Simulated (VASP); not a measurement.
Data:

```xyz
2
Lattice="1.6050 -2.7799 0.0000 1.6050 2.7799 0.0000 0.0000 0.0000 5.2100" Properties=species:S:1:pos:R:3 pbc="T T T"
Mg     1.6050     0.9266     1.3025
Mg     1.6050    -0.9266     3.9075
```

Calculation: PBE GGA with D3 dispersion (Becke-Johnson damping), VASP's PBE PAW potentials (set 64) (plane waves; VASP). Numerical set-up: 520 eV cut-off, 12×12×7 Γ-centred mesh, first-order Methfessel-Paxton smearing of 0.10 eV, potentials Mg.

Energy and stress use the plane-wave basis of the starting cell.

Question: The ions, cell shape and volume are relaxed. What does this cell relax into?

Answer: 
```xyz
2
Lattice="1.5750 -2.7280 0.0000 1.5750 2.7280 0.0000 0.0000 0.0000 5.0312" Properties=species:S:1:pos:R:3 pbc="T T T"
Mg     1.5750     0.9093     1.2578
Mg     1.5750    -0.9093     3.7734
```
Space group P6_3/mmc (194), at a tolerance of 0.03 Å.

Question: How do energy and volume change from the first to the last step?

Answer: The energy (σ→0) changes by -14.8 meV/atom and the volume by -7.0 %, in 6 ionic steps.

| step | E(σ→0) (eV) | max force (eV/Å) | pressure (GPa) | volume (Å³) |
|---|---|---|---|---|
| 1 | -3.5704 | 0.000 | -2.54 | 46.49 |
| 2 | -3.5975 | 0.000 | -0.72 | 44.05 |
| 3 | -3.5996 | 0.000 | 0.00 | 43.26 |
| 4 | -3.5997 | 0.000 | 0.06 | 43.19 |
| 5 | -3.5999 | 0.000 | 0.05 | 43.21 |
| 6 | -3.6000 | 0.000 | 0.03 | 43.23 |

The compound is Mg in the hcp structure. This run relaxes it. Symmetry was kept, so distortions that lower it aren't found.
